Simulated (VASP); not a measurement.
# TaRe (P-6m2) in VASP: single point with r2SCAN

Aim: the single point of TaRe with r2SCAN.

All numbers are computed with VASP 6.6.1; they aren't measurements. Logs are shortened: lines on timing, memory, paths and dates and some standing lists are left out, and cuts for length are marked.

### Step 1. The cell of the first run

It takes space group P-6m2 (No. 187, hexagonal). The conventional cell has a = 2.910 Å, b = 2.910 Å, c = 4.205 Å, α = 90.00°, β = 90.00°, γ = 120.00°. Within 3.5 Å of Ta (site symmetry -6m2) lie 6 Re at 2.69 Å and 6 Ta at 2.91 Å. Within 3.5 Å of Re (site symmetry -6m2) lie 6 Ta at 2.69 Å and 6 Re at 2.91 Å.

### Step 2. Single point, r2SCAN

File POSCAR:

```
TaRe
1.0
    1.4552141133      2.5205047802      0.0000000000
   -1.4552141133      2.5205047802      0.0000000000
    0.0000000000      0.0000000000      4.2048725607
Ta Re
1 1
Direct
    0.0000000000      0.0000000000      0.0000000000
    0.6666666667      0.6666666667      0.5000000000
```

File INCAR.step1:

```
SYSTEM = TaRe
  PREC = Accurate
  ENCUT = 520
  ISMEAR = 1
  SIGMA = 0.0272
  LREAL = .FALSE.
  LASPH = .TRUE.
  NELM = 80
  NBANDS = 16
  GGA = PE
  ALGO = Normal
  EDIFF = 1E-4
  LWAVE = .TRUE.
  LCHARG = .FALSE.
```

File INCAR.step2:

```
SYSTEM = TaRe
  PREC = Accurate
  ENCUT = 520
  EDIFF = 1E-6
  ISMEAR = 1
  SIGMA = 0.0272
  LREAL = .FALSE.
  LASPH = .TRUE.
  NELM = 80
  ALGO = Normal
  ISIF = 2
  LWAVE = .FALSE.
  LCHARG = .TRUE.
  METAGGA = R2SCAN
  LMIXTAU = .TRUE.
  LELF = .TRUE.
  LVHAR = .TRUE.
  NBANDS = 16
  ISTART = 1
```

File KPOINTS:

```
Automatic mesh
0
G
  12 12 8
  0 0 0
```

Potentials or basis: VASP PAW PBE potentials, release 64 (Ta_pv, Re).

On the command line:

```sh
> cat potpaw_PBE.64/Ta_pv/POTCAR potpaw_PBE.64/Re/POTCAR > POTCAR
> cp INCAR.step1 INCAR
> mpirun -np 1 vasp_std > vasp.out
> cp INCAR.step2 INCAR
> mpirun -np 1 vasp_std > vasp.out
```

OUTCAR:

```text
SYSTEM = TaRe
   PREC = Accurate
   ENCUT = 520
   EDIFF = 1E-6
   ISMEAR = 1
   LREAL = .FALSE.
   LASPH = .TRUE.
   NELM = 80
   ISIF = 2
   METAGGA = R2SCAN
   ISTART = 1

 ion  position               nearest neighbor table
   1  0.000  0.000  0.000-   2 2.69   2 2.69   2 2.69   2 2.69   2 2.69   2 2.69
   2  0.667  0.667  0.500-   1 2.69   1 2.69   1 2.69   1 2.69   1 2.69   1 2.69

  LATTYP: Found a hexagonal cell.
 ALAT       =     2.9104282267
 C/A-ratio  =     1.4447607820

  Lattice vectors:

 A1 = (   1.4552141133,  -2.5205047802,   0.0000000000)
 A2 = (   1.4552141133,   2.5205047802,   0.0000000000)
 A3 = (   0.0000000000,   0.0000000000,   4.2048725607)

Analysis of symmetry for initial positions (statically):
=====================================================================
 Subroutine PRICEL returns:
 Original cell was already a primitive cell.

 Routine SETGRP: Setting up the symmetry group for a
 hexagonal supercell.

 Subroutine GETGRP returns: Found 12 space group operations
 (whereof 12 operations were pure point group operations)
 out of a pool of 24 trial point group operations.

The static configuration has the point symmetry D_3h.

Analysis of symmetry for dynamics (positions and initial velocities):
=====================================================================
 Subroutine PRICEL returns:
 Original cell was already a primitive cell.

 Routine SETGRP: Setting up the symmetry group for a
 hexagonal supercell.

 Subroutine GETGRP returns: Found 12 space group operations
 (whereof 12 operations were pure point group operations)
 out of a pool of 24 trial point group operations.

The dynamic configuration has the point symmetry D_3h.

 Subroutine INISYM returns: Found 12 space group operations
 (whereof 12 operations are pure point group operations),
 and found     1 'primitive' translations

----------------------------------------------------------------------------------------

                                     Primitive cell

  volume of cell :      30.8459

  direct lattice vectors                    reciprocal lattice vectors
     1.455214113  2.520504780  0.000000000     0.343592050  0.198372962  0.000000000
    -1.455214113  2.520504780  0.000000000    -0.343592050  0.198372962  0.000000000
     0.000000000  0.000000000  4.204872561     0.000000000  0.000000000  0.237819336

  length of vectors
     2.910428227  2.910428227  4.204872561     0.396745925  0.396745925  0.237819336

  position of ions in fractional coordinates (direct lattice)
     0.000000000  0.000000000  0.000000000
     0.666666667  0.666666667  0.500000000

  ion indices of the primitive-cell ions
   primitive index   ion index
                 1           1
                 2           2

----------------------------------------------------------------------------------------

 KPOINTS: Automatic mesh

Automatic generation of k-mesh.
 Grid dimensions read from file:
 generate k-points for:   12   12    8

 Generating k-lattice:

  Cartesian coordinates                     Fractional coordinates (reciprocal lattice)
     0.028632671  0.016531080  0.000000000     0.083333333  0.000000000  0.000000000
    -0.028632671  0.016531080  0.000000000     0.000000000  0.083333333  0.000000000
     0.000000000  0.000000000  0.029727417     0.000000000  0.000000000  0.125000000

  Length of vectors
     0.033062160  0.033062160  0.029727417

  Shift w.r.t. Gamma in fractional coordinates (k-lattice)
     0.000000000  0.000000000  0.000000000

 Subroutine IBZKPT returns following result:
 ===========================================

 Found     95 irreducible k-points:

 Following reciprocal coordinates:
            Coordinates               Weight
  0.000000  0.000000  0.000000      1.000000
  0.083333 -0.000000  0.000000      6.000000
  0.166667  0.000000  0.000000      6.000000
  0.250000  0.000000  0.000000      6.000000
  0.333333  0.000000  0.000000      6.000000
  0.416667  0.000000  0.000000      6.000000
[... 16 lines left out ...]
  0.250000  0.000000  0.125000     12.000000
  0.333333  0.000000  0.125000     12.000000
 [... further k-points ...]
   k-points           NKPTS =     95   k-points in BZ     NKDIM =     95   number of bands    NBANDS=     16
   number of dos      NEDOS =    301   number of ions     NIONS =      2
   total plane-waves  NPLWV =  18432
   dimension x,y,z NGX =    24 NGY =   24 NGZ =   32
   dimension x,y,z NGXF=    48 NGYF=   48 NGZF=   64
   ions per type =               1   1
   NGX,Y,Z   is equivalent  to a cutoff of  13.71, 13.71, 12.65 a.u.
   NGXF,Y,Z  is equivalent  to a cutoff of  27.42, 27.42, 25.30 a.u.
 SYSTEM =  TaRe
   PREC   = accura    normal or accurate (medium, high low for compatibility)
   ISTART =      1    job   : 0-new  1-cont  2-samecut
   ICHARG =      0    charge: 1-file 2-atom 10-const
   ISPIN  =      1    spin polarized calculation?
   LNONCOLLINEAR =      F non collinear calculations
   LSORBIT =      F    spin-orbit coupling
   LASPH  =      T    aspherical Exc in radial PAW
   ENCUT  =  520.0 eV  38.22 Ry    6.18 a.u.   5.41  5.41  7.82*2*pi/ulx,y,z
   NELM   =     80;   NELMIN=  2; NELMDL=  0     # of ELM steps
   EDIFF  = 0.1E-05   stopping-criterion for ELM
   LREAL  =      F    real-space projection
   EDIFFG = 0.1E-04   stopping-criterion for IOM
   NSW    =      0    number of steps for IOM
   IBRION =     -1    ionic relax: 0-MD 1-quasi-New 2-CG
   NFREE  =      0    steps in history (QN), initial steepest desc. (CG)
   ISIF   =      2    stress and relaxation
   ISYM   =      2    0-nonsym 1-usesym 2-fastsym
   POTIM  = 0.5000    time-step for ionic-motion
   TEBEG  =    0.0;   TEEND  =   0.0 temperature during run
   PSTRESS=    0.0 pullay stress
   NELECT =      18.0000    total number of electrons
   NUPDOWN=      -1.0000    fix difference up-down
   EMIN   =  10.00;   EMAX   =-10.00  energy-range for DOS
   EFERMI =   0.00;   METHOD = LEGACY
   ISMEAR =     1;   SIGMA  =   0.03  broadening in eV -4-tet -1-fermi 0-gaus
   EFERMI_NEDOS =   21; number of points for ismear=-14 and -15
   IALGO  =     38    algorithm
   IMIX   =      4    mixing-type and parameters
     AMIX     =   0.40;   BMIX     =  1.00
     AMIX_MAG =   1.60;   BMIX_MAG =  1.00
  volume/ion in A,a.u.               =      15.42       104.08
  Fermi-wavevector in a.u.,A,eV,Ry     =   1.368044  2.585227 25.463889  1.871543
  Thomas-Fermi vector in A             =   2.494043
   LORBIT       =      0    0 simple, 1 ext, 2 COOP (PROOUT), +10 PAW based schemes
   METAGGA = R2SCAN    functional components
   LHFCALC =     F    Hartree Fock is set to
   AEXX    =    0.0000 exact exchange contribution
   IVDW    =     0    specifies the selected vdW correction
   LEPSILON=     F    determine dielectric tensor
   LRPA    =     F    only Hartree local field effects (RPA)
 non-spin polarized calculation
 Methfessel and Paxton  Order N= 1 SIGMA  =   0.03
  energy-cutoff  :      520.00
  volume of cell :       30.85
 maximum number of plane-waves:       856
 NGX is ok and might be reduce to    24
   NGX = 11   NGY = 11   NGZ = 15

 number of electron      17.9999999 magnetization

 Free energy of the ion-electron system (eV)
  ---------------------------------------------------
  ext. energy  EPLUGINS =         0.00000000
  ---------------------------------------------------
  free energy    TOTEN  =      -100.31819243 eV

  energy without entropy =     -100.31796048  energy(sigma->0) =     -100.31811511

 E-fermi :   7.3669     XC(G=0): -14.6482

 val. band max:        7.3660722718   @ k =   0.1667   0.0833   0.1250
 cond. band min:       7.3684030598   @ k =  -0.4167   0.1667   0.1250
 fundamental gap:      0.0023307880
 Fermi energy:         7.3669183348

 k-point     1 :       0.0000    0.0000    0.0000
  band No.  band energies     occupation
      1     -27.9287      2.00000
      2     -27.4033      2.00000
      3     -27.4033      2.00000
      4      -2.5579      2.00000
      5       1.0624      2.00000
      6       5.8577      2.00000
[... 8 lines left out ...]
     15      12.3801      0.00000
     16      19.1667      0.00000

 k-point     2 :       0.0833   -0.0000    0.0000
  band No.  band energies     occupation
      1     -27.9217      2.00000
      2     -27.4809      2.00000
      3     -27.4202      2.00000
      4      -2.2785      2.00000
      5       1.2887      2.00000
      6       5.4919      2.00000
[... 8 lines left out ...]
     15      13.5848      0.00000
     16      19.1689      0.00000

 k-point     3 :       0.1667    0.0000    0.0000
  band No.  band energies     occupation
      1     -27.9022      2.00000
      2     -27.6886      2.00000
      3     -27.4659      2.00000
      4      -1.4923      2.00000
      5       1.8498      2.00000
      6       4.7807      2.00000
[... 8 lines left out ...]
     15      15.7341      0.00000
     16      19.1702      0.00000

 k-point     4 :       0.2500    0.0000    0.0000
  band No.  band energies     occupation
      1     -27.9627      2.00000
      2     -27.8755      2.00000
      3     -27.5278      2.00000
      4      -0.3685      2.00000
      5       2.2826      2.00000
      6       4.3644      2.00000
[... 8 lines left out ...]
     15      18.0216      0.00000
     16      19.6447      0.00000
[... 324 lines left out ...]
 k-point    22 :       0.1667    0.0000    0.1250
  band No.  band energies     occupation
      1     -27.9121      2.00000
      2     -27.6872      2.00000
      3     -27.4666      2.00000
      4      -1.2913      2.00000
      5       1.9356      2.00000
      6       4.7590      2.00000
[... 8 lines left out ...]
     15      15.1350      0.00000
     16      19.1698      0.00000

 k-point    23 :       0.2500    0.0000    0.1250
  band No.  band energies     occupation
      1     -27.9622      2.00000
      2     -27.8793      2.00000
      3     -27.5287      2.00000
      4      -0.2275      2.00000
      5       2.3991      2.00000
      6       4.3168      2.00000
[... 8 lines left out ...]
     15      16.8867      0.00000
     16      19.1701      0.00000

 k-point    24 :       0.3333    0.0000    0.1250
  band No.  band energies     occupation
      1     -28.2237      2.00000
      2     -27.8498      2.00000
      3     -27.5901      2.00000
      4       0.7584      2.00000
      5       2.2549      2.00000
      6       3.6412      2.00000
[... 8 lines left out ...]
     15      18.0259      0.00000
     16      18.7918      0.00000

 [... further k-points ...]
[... 5 lines left out ...]
  --------------------------------------------------------------------------------------
  -------------------------------------------------------------------------------------
  Total        4.0901385      4.0901385      4.1213084     -0.0000000      0.0000000     -0.0000000
  in kB      212.4473598    212.4473598    214.0663679     -0.0000000      0.0000000     -0.0000000
  external PRESSURE =     212.9870292 kB  Pullay stress =       0.0000000 kB

 VOLUME and BASIS-vectors are now :
 -----------------------------------------------------------------------------
  energy-cutoff  :      520.00
  volume of cell :       30.85
      direct lattice vectors                 reciprocal lattice vectors
     1.455214113  2.520504780  0.000000000     0.343592050  0.198372962  0.000000000
    -1.455214113  2.520504780  0.000000000    -0.343592050  0.198372962  0.000000000
     0.000000000  0.000000000  4.204872561     0.000000000  0.000000000  0.237819336

 POSITION                                       TOTAL-FORCE (eV/Angst)
 -----------------------------------------------------------------------------------
      0.00000      0.00000      0.00000         0.000000      0.000000      0.000000
      0.00000      3.36067      2.10244         0.000000     -0.000000      0.000000
 -----------------------------------------------------------------------------------
    total drift:                                0.000000     -0.000000     -0.000000

  FREE ENERGIE OF THE ION-ELECTRON SYSTEM (eV)
  ---------------------------------------------------
  free  energy   TOTEN  =      -100.3181924287 eV

  energy  without entropy=     -100.3179604835  energy(sigma->0) =     -100.31811511
```

Wall time 3.5 min (1 thread of Intel Xeon 8259CL, shared host); peak memory 0.19 GiB.

What came out:

```yaml
Free_energy: -100.3182 eV
Pressure: 21.3 GPa
Band_gap_on_the_k_mesh: zero (bands 9 and 10 overlap by 2.17 eV)
```

Caveat: the cell stands under pressure; the PAW data sets were made with another functional, which shifts forces and pressure a little; spin-orbit coupling is left out, which moves the levels of the heavy elements.
